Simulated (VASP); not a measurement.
These are PBEsol GGA, VASP's PBE PAW potentials (set 64) (plane waves; VASP) values and carry that method's errors.

Input for VASP

INCAR:
```
SYSTEM=CsSnI3
PREC=Accurate; ENCUT=500; LREAL=F
LASPH=T
EDIFF=1E-6; NELM=100; ALGO=Normal
LMAXMIX=4
ISMEAR=1; SIGMA=0.1
GGA=PS
IBRION=2; NSW=40; ISIF=3
EDIFFG=-0.02; PSTRESS=100
LWAVE=F; LCHARG=F
```

**POSCAR**
```
CsSnI3
1
    5.5856371806     0.0000000000    -0.0000000000
    0.0000000000     5.5856371806    -0.0000000000
    0.0000000000     0.0000000000     5.5856371806
Cs Sn I
1 1 3
Direct
  0.0000000000   0.0000000000   0.0000000000
  0.5000000000   0.5000000000   0.5000000000
  0.5000000000   0.0000000000   0.5000000000
  0.0000000000   0.5000000000   0.5000000000
  0.5000000000   0.5000000000   0.0000000000
```

File KPOINTS:
```
kpoints
0
G
 6 6 6
0 0 0
```

POTCAR, in this order: Cs_sv Sn_d I (PBE.64 set). Program: vasp_std.

Output of the run:

**OSZICAR**
```
       N       E                     dE             d eps       ncg     rms          rms(c)
DAV:   1     0.385986336280E+03    0.38599E+03   -0.18766E+04  1040   0.163E+03
DAV:   2     0.423530618384E+02   -0.34363E+03   -0.33672E+03  1140   0.357E+02
DAV:   3    -0.113711392827E+02   -0.53724E+02   -0.52242E+02  1296   0.136E+02
DAV:   4    -0.137438265219E+02   -0.23727E+01   -0.23690E+01  1232   0.317E+01
DAV:   5    -0.138067726748E+02   -0.62946E-01   -0.62902E-01  1648   0.550E+00    0.924E+00
DAV:   6    -0.137375156231E+02    0.69257E-01   -0.12092E-01  1430   0.241E+00    0.587E+00
DAV:   7    -0.137289436360E+02    0.85720E-02   -0.14981E-01  1452   0.202E+00    0.490E-01
DAV:   8    -0.137259401656E+02    0.30035E-02   -0.25526E-02  1324   0.116E+00    0.274E-01
DAV:   9    -0.137262396936E+02   -0.29953E-03   -0.14520E-03  1282   0.299E-01    0.119E-01
DAV:  10    -0.137262319196E+02    0.77740E-05   -0.70785E-05  1516   0.823E-02    0.364E-02
DAV:  11    -0.137262428252E+02   -0.10906E-04   -0.65421E-05  1258   0.386E-02    0.578E-02
DAV:  12    -0.137262406606E+02    0.21646E-05   -0.16210E-05  1224   0.224E-02    0.196E-03
DAV:  13    -0.137262407415E+02   -0.80895E-07   -0.10027E-06   834   0.821E-03
   1 F= -.28492794E+01 E0= -.28494440E+01  d E =-.284928E+01
```

### OUTCAR
```
------------------------ aborting loop because EDIFF is reached ----------------------------------------
  FORCE on cell =-STRESS in cart. coord.  units (eV):
  Direction    XX          YY          ZZ          XY          YZ          ZX
  --------------------------------------------------------------------------------------
  Total       10.8271209     10.8271209     10.8271209      0.0000000     -0.0000000     -0.0000000
  in kB       99.5417795     99.5417795     99.5417795      0.0000000     -0.0000000     -0.0000000
  external PRESSURE =      -0.4582205 kB  Pullay stress =     100.0000000 kB
  volume of cell :      174.27
      direct lattice vectors                 reciprocal lattice vectors
     5.585637181  0.000000000  0.000000000     0.179030604  0.000000000  0.000000000
     0.000000000  5.585637181  0.000000000     0.000000000  0.179030604  0.000000000
     0.000000000  0.000000000  5.585637181     0.000000000  0.000000000  0.179030604
 POSITION                                       TOTAL-FORCE (eV/Angst)
 -----------------------------------------------------------------------------------
      0.00000      0.00000      0.00000         0.000000      0.000000      0.000000
      2.79282      2.79282      2.79282         0.000000      0.000000      0.000000
      2.79282      0.00000      2.79282         0.000000      0.000000      0.000000
      0.00000      2.79282      2.79282         0.000000      0.000000      0.000000
      2.79282      2.79282      0.00000         0.000000      0.000000      0.000000
 -----------------------------------------------------------------------------------
    total drift:                                0.000000     -0.000000     -0.000000
  FREE ENERGIE OF THE ION-ELECTRON SYSTEM (eV)
  ---------------------------------------------------
  free  energy   TOTEN  =       -13.7262407415 eV

  energy  without entropy=      -13.7267344853  energy(sigma->0) =      -13.72640532
  enthalpy is  TOTEN    =        -2.8492794085 eV   P V=       10.8769613330

 reached required accuracy - stopping structural energy minimisation
```
(Selected blocks of OUTCAR.)

### OUTCAR
```
 val. band max:        6.1300253165   @ k =   0.5000   0.5000   0.3333

 cond. band min:       6.2612785160   @ k =   0.5000   0.5000   0.3333


 Fermi energy:         6.1538591836

 k-point     1 :       0.0000    0.0000    0.0000
  band No.  band energies     occupation
      1     -16.5959      2.00000
      2     -16.2521      2.00000
      3     -16.2521      2.00000
      4     -16.1469      2.00000
      5     -16.1469      2.00000
      6     -16.1469      2.00000
      7      -9.2670      2.00000
      8      -7.5726      2.00000
      9      -7.5726      2.00000
     10      -3.5218      2.00000
     11      -3.5218      2.00000
     12      -3.5218      2.00000
     13      -0.6942      2.00000
     14      -0.6942      2.00000
     15      -0.6942      2.00000
     16      -0.0680      2.00000
     17       2.6291      2.00000
     18       2.6291      2.00000
     19       2.6291      2.00000
     20       3.0811      2.00000
     21       3.0811      2.00000
     22       3.0811      2.00000
     23       7.8522     -0.00000
     24       7.8523     -0.00000
     25       7.8537     -0.00000
     26       8.1694      0.00000

 k-point     2 :       0.1667    0.0000    0.0000
  band No.  band energies     occupation
      1     -16.5950      2.00000
      2     -16.2521      2.00000
      3     -16.2496      2.00000
      4     -16.1472      2.00000
      5     -16.1472      2.00000
      6     -16.1469      2.00000
      7      -9.2022      2.00000
      8      -7.7042      2.00000
      9      -7.5695      2.00000
     10      -3.5080      2.00000
     11      -3.5080      2.00000
     12      -3.4802      2.00000
     13      -1.3319      2.00000
     14      -0.6695      2.00000
     15      -0.6695      2.00000
     16       0.8326      2.00000
     17       2.5188      2.00000
     18       2.5352      2.00000
     19       2.5352      2.00000
     20       2.9791      2.00000
     21       2.9791      2.00000
     22       3.0472      2.00000
...
```

Unless said otherwise, spin-orbit coupling is left out, though it shifts the bands of the heavy elements here. The squeezed cubic cell comes out as a metal in this run: the "val. band max" and "cond. band min" lines don't enclose a band gap.

The compound is CsSnI3 in the cubic perovskite structure, the ideal cubic form; the compound distorts at low or room temperature. It was relaxed first under an external pressure of 10 GPa.
